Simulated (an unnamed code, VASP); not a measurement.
# Y (zigzag Y chain): VASP beside the unnamed code, part 2 of 2

One calculation is typed for both programs; each brings its own data sets. How far apart do they land? Of the first pair: The structure shown is the start of the unnamed-code relaxation below; VASP solves that cell, so the two are compared at the walk's first step.

VASP 6.6.1 and the unnamed code.

So far: The starting structure; the unnamed code: relaxation, PBE; VASP: single point, PBE, start cell, pair 1.

## 3. VASP: single point, PBE, start cell, pair 1 (continued)

Level of this step: VASP Kohn-Sham DFT of a periodic cell, PBE, VASP PAW PBE potentials, recommended; plane waves and PAW (Y_sv) (VASP).

Numbers of over 12 decimals in the logs are rounded to 6 here.

From OUTCAR (step 3):

```text
 ion  position               nearest neighbor table
   1  0.437  0.500  0.000-   2 3.61   2 3.61
   2  0.563  0.500  0.500-   1 3.61   1 3.61

----------------------------------------------------------------------------------------

  volume of cell :    1032.7308

  direct lattice vectors                    reciprocal lattice vectors
    13.500000000  0.000000000  0.000000000     0.074074074  0.000000000  0.000000000
     0.000000000 12.000000000  0.000000000     0.000000000  0.083333333  0.000000000
     0.000000000  0.000000000  6.374881620     0.000000000  0.000000000  0.156865658

 Following reciprocal coordinates:
            Coordinates               Weight
  0.000000  0.000000  0.000000      1.000000
  0.000000  0.000000  0.076923      2.000000
  0.000000  0.000000  0.153846      2.000000
  0.000000  0.000000  0.230769      2.000000
  0.000000  0.000000  0.307692      2.000000
  0.000000  0.000000  0.384615      2.000000
  0.000000  0.000000  0.461538      2.000000
   k-points           NKPTS =      7   k-points in BZ     NKDIM =      7   number of bands    NBANDS=     18
   number of dos      NEDOS =    301   number of ions     NIONS =      2
   total plane-waves  NPLWV = 432000
   dimension x,y,z NGX =   100 NGY =   90 NGZ =   48
   dimension x,y,z NGXF=   200 NGYF=  180 NGZF=   96
   ions per type =               2
   NGX,Y,Z   is equivalent  to a cutoff of  12.31, 12.47, 12.52 a.u.
   NGXF,Y,Z  is equivalent  to a cutoff of  24.63, 24.94, 25.04 a.u.
 SYSTEM =  unknown system
   PREC   = accura    normal or accurate (medium, high low for compatibility)
   ISTART =      0    job   : 0-new  1-cont  2-samecut
   ICHARG =      2    charge: 1-file 2-atom 10-const
   ISPIN  =      1    spin polarized calculation?
   LNONCOLLINEAR =      F non collinear calculations
   LSORBIT =      F    spin-orbit coupling
   LASPH  =      T    aspherical Exc in radial PAW
   ENCUT  =  520.0 eV  38.22 Ry    6.18 a.u.  25.10 22.31 11.85*2*pi/ulx,y,z
   NELM   =     80;   NELMIN=  2; NELMDL= -5     # of ELM steps
   EDIFF  = 0.1E-05   stopping-criterion for ELM
   LREAL  =      F    real-space projection
   EDIFFG = 0.1E-04   stopping-criterion for IOM
   NSW    =      0    number of steps for IOM
   IBRION =     -1    ionic relax: 0-MD 1-quasi-New 2-CG
   NFREE  =      0    steps in history (QN), initial steepest desc. (CG)
   ISIF   =      2    stress and relaxation
   ISYM   =      2    0-nonsym 1-usesym 2-fastsym
   POTIM  = 0.5000    time-step for ionic-motion
   TEBEG  =    0.0;   TEEND  =   0.0 temperature during run
   PSTRESS=    0.0 pullay stress
   NELECT =      22.0000    total number of electrons
   NUPDOWN=      -1.0000    fix difference up-down
   EMIN   =  10.00;   EMAX   =-10.00  energy-range for DOS
   EFERMI =   0.00;   METHOD = LEGACY
   ISMEAR =    -1;   SIGMA  =   0.05  broadening in eV -4-tet -1-fermi 0-gaus
   EFERMI_NEDOS =   21; number of points for ismear=-14 and -15
   IALGO  =     38    algorithm
   IMIX   =      4    mixing-type and parameters
     AMIX     =   0.40;   BMIX     =  1.00
     AMIX_MAG =   1.60;   BMIX_MAG =  1.00
  volume/ion in A,a.u.               =     516.37      3484.61
  Fermi-wavevector in a.u.,A,eV,Ry     =   0.453823  0.857601  2.802194  0.205955
  Thomas-Fermi vector in A             =   1.436472
   LORBIT       =      0    0 simple, 1 ext, 2 COOP (PROOUT), +10 PAW based schemes
   GGA     = PE    functional components
   LHFCALC =     F    Hartree Fock is set to
   AEXX    =    0.0000 exact exchange contribution
   IVDW    =     0    specifies the selected vdW correction
[...]
maximum number of plane-waves:     27821
   NGX = 51   NGY = 45   NGZ = 23

 number of electron      22.0000003 magnetization

 Free energy of the ion-electron system (eV)
  ---------------------------------------------------
  PAW double counting   =      1688.47106412    -1648.34286664
  entropy T*S    EENTRO =        -0.16372711
  ext. energy  EPLUGINS =         0.00000000
  ---------------------------------------------------
  free energy    TOTEN  =        -6.32230350 eV

  energy without entropy =       -6.15857639  energy(sigma->0) =       -6.24043995

 E-fermi :  -2.3047

 val. band max:       -2.3127269377   @ k =   0.0000   0.0000   0.0000
 cond. band min:      -2.3021794262   @ k =   0.0000   0.0000   0.1538
 fundamental gap:      0.0105475116
 Fermi energy:        -2.3047007131

 k-point     1 :       0.0000    0.0000    0.0000
  band No.  band energies     occupation
      1     -46.8383      2.00000
      2     -46.8208      2.00000
      3     -26.9373      2.00000
      4     -26.9125      2.00000
      5     -26.8088      2.00000
      6     -26.7742      2.00000
      7     -26.6317      2.00000
      8     -26.4436      2.00000
      9      -4.6364      2.00000
     10      -2.3127      1.08009
     11      -2.2729      0.69238
     12      -2.1369      0.06739
     13      -2.0383      0.00967
     14      -2.0308      0.00833
     15      -1.8897      0.00050
     16      -1.7327      0.00002
     17      -1.4452      0.00000
     18      -1.3558      0.00000

 k-point     2 :       0.0000    0.0000    0.0769
  band No.  band energies     occupation
      1     -46.8380      2.00000
      2     -46.8211      2.00000
      3     -26.9370      2.00000
      4     -26.9129      2.00000
      5     -26.8088      2.00000
      6     -26.7759      2.00000
      7     -26.6277      2.00000
      8     -26.4459      2.00000
      9      -4.6099      2.00000
     10      -2.3834      1.65680
     11      -2.2819      0.77604
     12      -2.1694      0.12532
     13      -2.0238      0.00724
     14      -1.9446      0.00149
     15      -1.9092      0.00073
     16      -1.7093      0.00001
     17      -1.5521      0.00000
     18      -1.2635      0.00000

 k-point     3 :       0.0000    0.0000    0.1538
  band No.  band energies     occupation
      1     -46.8373      2.00000
      2     -46.8218      2.00000
      3     -26.9359      2.00000
      4     -26.9140      2.00000
      5     -26.8087      2.00000
      6     -26.7804      2.00000
      7     -26.6168      2.00000
      8     -26.4526      2.00000
      9      -4.5311      2.00000
     10      -2.5232      1.97500
     11      -2.3022      0.97479
     12      -2.2241      0.33279
     13      -2.0083      0.00531
     14      -1.9615      0.00209
     15      -1.7898      0.00007
     16      -1.6904      0.00001
     17      -1.6472      0.00000
     18      -1.2746      0.00000

------------------------ aborting loop because EDIFF is reached ----------------------------------------

  FORCE on cell =-STRESS in cart. coord.  units (eV):
  Direction    XX          YY          ZZ          XY          YZ          ZX
  --------------------------------------------------------------------------------------
  augment    21.10962    20.36948    23.13366    -0.00000     0.00000     0.00000
  -------------------------------------------------------------------------------------
  Total       -0.6452192     -0.0171249     -3.7628836      0.0000000      0.0000000      0.0000000
  in kB       -1.0009923     -0.0265676     -5.8377330      0.0000000      0.0000000      0.0000000
  external PRESSURE =      -2.2884310 kB  Pullay stress =       0.0000000 kB

 VOLUME and BASIS-vectors are now :
 -----------------------------------------------------------------------------
  energy-cutoff  :      520.00
  volume of cell :     1032.73
      direct lattice vectors                 reciprocal lattice vectors
    13.500000000  0.000000000  0.000000000     0.074074074  0.000000000  0.000000000
     0.000000000 12.000000000  0.000000000     0.000000000  0.083333333  0.000000000
     0.000000000  0.000000000  6.374881620     0.000000000  0.000000000  0.156865658

 POSITION                                       TOTAL-FORCE (eV/Angst)
 -----------------------------------------------------------------------------------
      5.90260      6.00000      0.00000         0.385382      0.000000      0.000000
      7.59740      6.00000      3.18744        -0.385382      0.000000      0.000000
 -----------------------------------------------------------------------------------
    total drift:                                0.000000     -0.000000     -0.000000

  FREE ENERGIE OF THE ION-ELECTRON SYSTEM (eV)
  ---------------------------------------------------
  free  energy   TOTEN  =        -6.3223034979 eV

  energy  without entropy=       -6.1585763922  energy(sigma->0) =       -6.24043995

[... 4 further parts left out ...]
```

## 4. Side by side

Known differences besides the potentials themselves: the cutoff is 420 eV in the unnamed code and 520 eV in VASP. Total energies have different zeros and are not compared.

Forces (eV/Å; atoms numbered as in POSCAR):

```tsv
atom	unnamed code x, y, z	VASP x, y, z
Y1	0.395, 0.000, 0.000	0.385, 0.000, 0.000
Y2	-0.395, 0.000, 0.000	-0.385, 0.000, 0.000
```

The forces differ by 5.5 meV/Å r.m.s., which is 2.5 % of the r.m.s. force of 0.223 eV/Å (both taken over all components).

## 5. The unnamed code: relaxation, PBE

This run makes the geometry at which the two programs are then compared. The cell compared in this pair holds 975.20 Å³, against 1032.73 Å³ for the pair before.

The structure compared here is the end of the unnamed-code relaxation.

This is the run of step 2 again, met here at its other cell.

## 6. VASP: single point, PBE, cell relaxed in part, pair 2

The same cell, functional, mesh and smearing now go to VASP, with its own data sets.

INCAR

```
PREC = Accurate
ENCUT = 520
EDIFF = 1E-6
ISMEAR = -1
SIGMA = 0.05
LREAL = F
LASPH = T
NELM = 80
ALGO = Normal
ISIF = 2
LWAVE = F
LCHARG = F
GGA = PE
NBANDS = 18
```

POSCAR

```
Y
1.0
   13.5000000000      0.0000000000      0.0000000000
    0.0000000000     12.0000000000      0.0000000000
    0.0000000000      0.0000000000      6.0197285872
Y
2
Direct
    0.5001846810      0.5000000000      0.0000000000
    0.4998153190      0.5000000000      0.5000000000
```

KPOINTS

```
Automatic mesh
0
Gamma
  1 1 13
```

The projector-augmented-wave data sets are Y_sv (PBE family, release 64).

Run with:

```console
$ mpirun -np 1 vasp_std > vasp.out
```

Log:

```text
[... set-up lines as in an earlier step ...]
 entering main loop
N       E                     dE             d eps       ncg     rms          rms(c)
DAV:   1     0.647071017391E+02    0.64707E+02   -0.89856E+03   380   0.748E+02
DAV:   2     0.769291766129E+01   -0.57014E+02   -0.56635E+02   352   0.141E+02
DAV:   3    -0.660498834697E+01   -0.14298E+02   -0.13342E+02   494   0.330E+01
DAV:   4    -0.748791295014E+01   -0.88292E+00   -0.82428E+00   304   0.997E+00
[...]
DAV:  19    -0.696579919870E+01   -0.91169E-05   -0.16583E-06   294   0.340E-03    0.624E-04
DAV:  20    -0.696580049216E+01   -0.12935E-05   -0.29009E-07   272   0.143E-03    0.466E-04
DAV:  21    -0.696580084120E+01   -0.34904E-06   -0.58339E-08   198   0.716E-04
   1 F= -.69658008E+01 E0= -.69422562E+01  d E =-.470892E-01
```

Hardware: 1 MPI rank of an x86-64 processor (model not recorded), shared host.

From OUTCAR (step 6):

```text
 POSITION                                       TOTAL-FORCE (eV/Angst)
 -----------------------------------------------------------------------------------
      6.75249      6.00000      0.00000        -0.001729      0.000000      0.000000
      6.74751      6.00000      3.00986         0.001729      0.000000      0.000000
 -----------------------------------------------------------------------------------
    total drift:                                0.000000     -0.000000     -0.000000

  FREE ENERGIE OF THE ION-ELECTRON SYSTEM (eV)
  ---------------------------------------------------
  free  energy   TOTEN  =        -6.9658008412 eV

  energy  without entropy=       -6.9187116115  energy(sigma->0) =       -6.94225623

[... 1 further part left out ...]
[key lines of the parts left out:]
E-fermi :  -2.3828
```

## 7. Comparison

What differs besides the data sets and the points named for the pairs above, as far as they apply: the unnamed code's pressure holds a Pulay correction, VASP's none. Total energies have different zeros and are not compared.

Both answers:

```tsv
quantity	unnamed code	VASP	difference
pressure (GPa)	0.00	0.00	0.00
```

## 8. Outcome

| Property | Result |
| --- | --- |
| r.m.s. force difference (single point, PBE, start cell, pair 1) | 2.5 % of the r.m.s. force |
| difference in pressure (single point, PBE, cell relaxed in part, pair 2) | 0.0019 GPa |

In words: The r.m.s. force difference is 2.5 % of the r.m.s. force (single point, PBE, start cell, pair 1), within the 3 % picked in this series as the mark of a large difference. Such differences can come from data sets, numerical settings and the points named under the comparisons, not from the functional's error against experiment.

[Lines on the potential files, build, host, timing and source positions are cut from VASP's logs without a mark.]

[Logs are printed without paths, hosts, clocks, repeated set-up lines and the standing remarks that a program may print on its own settings, such as how far it seeks lower states.]

[Hosts, paths, dates, database ids (printed as entryN), source tags and the programs' standing remarks are cut or masked in the printed files.]

[VASP runs that did not converge can be left out without a line of their own.]
